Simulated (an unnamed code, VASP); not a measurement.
## TiSnGe2As4SeS (1T-SnSSe under TiGe2As4, AA') in two plane-wave programs

Aim: how closely do two programs agree when they are given the same cell, functional and k mesh? The cell is taken from a series of runs on this material, whose earlier steps may have relaxed, scaled, displaced or heated it; both programs get it as it stands.

Main program and level: unnamed code; plane waves, with VASP 6.6.1 beside it; PBE with D3(BJ).

## 1. The starting structure

The cell holds 10 atoms: 1 Se, 1 Sn, 1 S, 4 As, 2 Ge and 1 Ti. Cell: a = 3.736 Å, b = 3.736 Å, c = 34.797 Å, α = 90.0°, β = 90.0°, γ = 120.0°. Vacuum lies along c.

## 2. VASP: single point, PBE with D3(BJ)

With cell and atoms fixed, the geometry can't cause a difference; cores, projectors, grids and the points listed under the comparison can.

Lines of VASP's logs that name or quote its potential files are left out.

Input file INCAR:

```
SYSTEM = TiSnGe2As4SeS
PREC = Accurate
ENCUT = 410
EDIFF = 1E-06
NELM = 120
ISMEAR = -1
SIGMA = 0.02585
LREAL = .FALSE.
ALGO = Normal
GGA = PE
IVDW = 12
NBANDS = 53
LASPH = .TRUE.
LORBIT = 11
LWAVE = .FALSE.
LCHARG = .FALSE.
ISIF = 2
LDIPOL = .TRUE.
IDIPOL = 3
DIPOL = 0.5 0.5 0.514
LVHAR = .TRUE.
GGA_COMPAT = .FALSE.
NELMDL = -8
KPAR = 2
```

Input file POSCAR:

```
TiSnGe2As4SeS
1.0
    3.7360989130      0.0000000000      0.0000000000
   -1.8680494565      3.2355565697      0.0000000000
    0.0000000000      0.0000000000     34.7967518649
Se Sn S As Ge Ti
1 1 1 4 2 1
Direct
    0.6666666667      0.3333333333      0.2586448308
    0.0000000000      1.0000000000      0.3052869631
    0.3333333334      0.6666666666      0.3475305364
    0.3333333334      0.6666666666      0.4524762577
    0.0000000000      1.0000000000      0.5555501410
    0.0000000000      1.0000000000      0.6383112884
    0.3333333334      0.6666666666      0.7413551692
    0.0000000000      1.0000000000      0.4856497688
    0.0000000000      1.0000000000      0.7081170865
    0.3333333334      0.6666666666      0.5968817937
```

Input file KPOINTS:

```
Automatic mesh
0
Gamma
12 12 1
0 0 0
```

The projector-augmented-wave data sets are Se, Sn_d, S, As, Ge_d and Ti_sv (PBE family, release 64).

On the command line:

```bash
mpirun -np 2 vasp_std
```

Numbers of over 12 decimals in the logs are rounded to 6 here.

What it wrote:

```text
[banner, memory and clock lines left out]
running    2 mpi-ranks, on    1 nodes
 distrk:  each k-point on    1 cores,    2 groups
 distr:  one band on    1 cores,    1 groups

 POSCAR found type information on POSCAR SeSnS AsGeTi
 POSCAR found :  6 types and      10 ions
 LDA part: xc-table for (Slater+PW92), standard interpolation
 POSCAR, INCAR and KPOINTS ok, starting setup
 FFT: planning ... GRIDC
 FFT: planning ... GRID_SOFT
 FFT: planning ... GRID
 WAVECAR not read
 entering main loop
       N       E                     dE             d eps       ncg     rms          rms(c)
DAV:   1     0.843424901091E+03    0.84342E+03   -0.35328E+04  2557   0.177E+03
DAV:   2     0.927620978970E+02   -0.75066E+03   -0.72479E+03  2232   0.527E+02
DAV:   3    -0.401605196378E+02   -0.13292E+03   -0.12997E+03  2823   0.178E+02
DAV:   4    -0.515341308263E+02   -0.11374E+02   -0.11306E+02  3060   0.547E+01
DAV:   5    -0.524005490125E+02   -0.86642E+00   -0.86572E+00  2988   0.105E+01
DAV:   6    -0.524372669936E+02   -0.36718E-01   -0.36716E-01  3007   0.194E+00
DAV:   7    -0.524384069110E+02   -0.11399E-02   -0.11399E-02  3068   0.311E-01
DAV:   8    -0.524384383818E+02   -0.31471E-04   -0.31470E-04  3039   0.556E-02    0.139E+01
DAV:   9    -0.509910221759E+02    0.14474E+01   -0.22415E+01  2565   0.211E+01    0.152E+01
DAV:  10    -0.515680937190E+02   -0.57707E+00   -0.66292E+01  2780   0.261E+01    0.910E+00
DAV:  11    -0.668546767353E+02   -0.15287E+02   -0.11837E+02  2893   0.177E+01    0.149E+01
DAV:  12    -0.497353309683E+02    0.17119E+02   -0.18307E+02  2924   0.211E+01    0.530E+00
DAV:  13    -0.494622127466E+02    0.27312E+00   -0.10888E+01  2464   0.893E+00    0.289E+00
DAV:  14    -0.492945254325E+02    0.16769E+00   -0.16551E+00  2663   0.453E+00    0.136E+00
[...]
DAV:  26    -0.492286902938E+02    0.41047E-03   -0.65933E-04  2548   0.860E-02    0.261E-01
DAV:  27    -0.492284746573E+02    0.21564E-03   -0.19094E-03  2527   0.171E-01    0.139E-01
DAV:  28    -0.492284406200E+02    0.34037E-04   -0.35762E-04  2284   0.696E-02    0.108E-01
DAV:  29    -0.492284042251E+02    0.36395E-04   -0.40181E-05  2466   0.264E-02    0.904E-02
DAV:  30    -0.492284168925E+02   -0.12667E-04   -0.14888E-04  2468   0.558E-02    0.863E-02
DAV:  31    -0.492284171252E+02   -0.23270E-06   -0.82346E-05  2578   0.299E-02    0.642E-02
DAV:  32    -0.492284193071E+02   -0.21819E-05   -0.95777E-06  2183   0.988E-03    0.604E-02
DAV:  33    -0.492284198646E+02   -0.55750E-06   -0.57905E-07  1300   0.327E-03
   1 F= -.52444942E+02 E0= -.52443468E+02  d E =-.294847E-02
```

Parts of OUTCAR (step 2):

```text
ion  position               nearest neighbor table
   1  0.667  0.333  0.259-   2 2.70   2 2.70   2 2.70
   2  0.000  0.000  0.305-   3 2.61   3 2.61   3 2.61   1 2.70   1 2.70   1 2.70
   3  0.333  0.667  0.348-   2 2.61   2 2.61   2 2.61
   4  0.333  0.667  0.452-   8 2.45   8 2.45   8 2.45
   5  0.000  0.000  0.556-   8 2.43  10 2.59  10 2.59  10 2.59   6 2.88
   6  0.000  0.000  0.638-   9 2.43  10 2.59  10 2.59  10 2.59   5 2.88
   7  0.333  0.667  0.741-   9 2.45   9 2.45   9 2.45
   8  0.000  0.000  0.486-   5 2.43   4 2.45   4 2.45   4 2.45
   9  0.000  0.000  0.708-   6 2.43   7 2.45   7 2.45   7 2.45
  10  0.333  0.667  0.597-   5 2.59   5 2.59   5 2.59   6 2.59   6 2.59   6 2.59

  LATTYP: Found a hexagonal cell.
 ALAT       =     3.7360989130
 C/A-ratio  =     9.3136591603

 Subroutine GETGRP returns: Found  6 space group operations
 (whereof  6 operations were pure point group operations)

The static configuration has the point symmetry C_3v.

 Found     19 irreducible k-points:

   k-points           NKPTS =     19   k-points in BZ     NKDIM =     19   number of bands    NBANDS=     53

   dimension x,y,z NGX =    28 NGY =   28 NGZ =  240
   dimension x,y,z NGXF=    56 NGYF=   56 NGZF=  480

   ENCUT  =  410.0 eV  30.13 Ry    5.49 a.u.   6.17  6.17 57.45*2*pi/ulx,y,z

   NELECT =      86.0000    total number of electrons

 k-points in reciprocal lattice and weights: Automatic mesh
   0.00000000  0.00000000  0.00000000       0.007
   0.08333333 -0.00000000  0.00000000       0.042
   0.16666667 -0.00000000  0.00000000       0.042
   0.25000000 -0.00000000  0.00000000       0.042
   0.33333333 -0.00000000  0.00000000       0.042
   0.41666667  0.00000000  0.00000000       0.042
   0.50000000 -0.00000000  0.00000000       0.021
   0.08333333  0.08333333  0.00000000       0.042
   0.16666667  0.08333333  0.00000000       0.083
[...]
0.33333333  0.25000000  0.00000000       0.083
   0.33333333  0.33333333  0.00000000       0.014

 dipolmoment           0.000000      0.000000     -0.002408 electrons x Angstroem

 average (electrostatic) potential at core
       1 -57.9700       2-107.4048       3 -91.4395       4 -54.0430       5 -53.5969
       6 -53.5965       7 -54.0394       8 -78.9032       9 -78.9067      10 -80.7729

 E-fermi :   0.2481

 k-point     1 :       0.0000    0.0000    0.0000
  band No.  band energies     occupation
    ...
     37      -0.2416      2.00000
     38      -0.2234      2.00000
     39      -0.2234      2.00000
     40      -0.0464      1.99998
     41      -0.0464      1.99998
     42       0.3189      0.12139
     43       0.3189      0.12138
     44       0.9150      0.00000
     45       1.2860      0.00000
     46       2.0356      0.00000
    ...

 k-point     2 :       0.0833   -0.0000    0.0000
  band No.  band energies     occupation
    ...
     39      -0.3953      2.00000
     40      -0.2681      2.00000
     41      -0.2144      2.00000
     42       0.1584      1.93955
     43       0.2110      1.61592
     44       1.0773      0.00000
     45       1.5156      0.00000
     46       2.5516      0.00000
     47       2.6229      0.00000
     48       3.0310      0.00000
    ...

 k-point     3 :       0.1667   -0.0000    0.0000
  band No.  band energies     occupation
    ...
     39      -0.7045      2.00000
     40      -0.5289      2.00000
     41      -0.4346      2.00000
     42      -0.1659      2.00000
     43      -0.0438      1.99998
     44       0.9960      0.00000
     45       1.7163      0.00000
     46       2.3829      0.00000
     47       2.4411      0.00000
     48       3.0428      0.00000
    ...

 Edisp (eV)   -3.21652

  Total      -0.02293    -0.02293     0.06722     0.00000    -0.00000    -0.00000
  in kB      -0.08733    -0.08733     0.25605     0.00000    -0.00000    -0.00000
  external pressure =        0.03 kB  Pullay stress =        0.00 kB

  energy-cutoff  :      410.00
  volume of cell :      420.64
      direct lattice vectors                 reciprocal lattice vectors
     3.736098913  0.000000000  0.000000000     0.267658866  0.154532919  0.000000000
    -1.868049457  3.235556570  0.000000000     0.000000000  0.309065837  0.000000000
     0.000000000  0.000000000 34.796751865     0.000000000  0.000000000  0.028738315

 POSITION                                       TOTAL-FORCE (eV/Angst)
 -----------------------------------------------------------------------------------
      1.86805      1.07852      9.00000        -0.000000      0.000000     -0.013750
      0.00000      0.00000     10.62299        -0.000000      0.000000      0.015924
      0.00000      2.15704     12.09293         0.000000      0.000000     -0.004655
      0.00000      2.15704     15.74470        -0.000000      0.000000     -0.032267
      0.00000      0.00000     19.33134         0.000000      0.000000      0.003309
      0.00000      0.00000     22.21116        -0.000000      0.000000     -0.006115
      0.00000      2.15704     25.79675        -0.000000      0.000000      0.033509
      0.00000      0.00000     16.89903        -0.000000      0.000000      0.016881
      0.00000      0.00000     24.64017        -0.000000     -0.000000     -0.012500
      0.00000      2.15704     20.76955         0.000000     -0.000000     -0.000336
 -----------------------------------------------------------------------------------
    total drift:                               -0.000002      0.000001      0.000083

  FREE ENERGIE OF THE ION-ELECTRON SYSTEM (eV)
  ---------------------------------------------------
  free  energy   TOTEN  =       -52.4449423968 eV

  energy  without entropy=      -52.4419939287  energy(sigma->0) =      -52.44346816

 vacuum level on the upper side and lower side of the slab         5.333         5.363

 total charge
# of ion       s       p       d       tot
------------------------------------------
    1        1.484   2.323   0.027   3.834
    2        1.043   1.013  10.115  12.171
    3        1.366   2.320   0.000   3.686
    4        1.278   1.455   0.037   2.771
    5        1.226   1.571   0.036   2.834
    6        1.226   1.570   0.036   2.833
    7        1.274   1.459   0.037   2.770
    8        1.130   1.189  10.053  12.372
    9        1.129   1.190  10.053  12.372
   10        2.174   6.135   1.891  10.201
--------------------------------------------------
tot         13.331  20.226  32.287  65.843

[... 3 further parts left out ...]
```

This run has no spin polarisation, so a moment on Ti, if there is one, isn't seen.

(Part 1 of 2 ends here.)

[Lines on the potential files, build, host, timing and source positions are cut from VASP's logs without a mark.]

[Logs are printed without paths, hosts, clocks, repeated set-up lines and the standing remarks that a program may print on its own settings, such as how far it seeks lower states.]

[Hosts, paths, dates, database ids (printed as entryN), source tags and the programs' standing remarks are cut or masked in the printed files.]

[VASP runs that did not converge can be left out without a line of their own.]
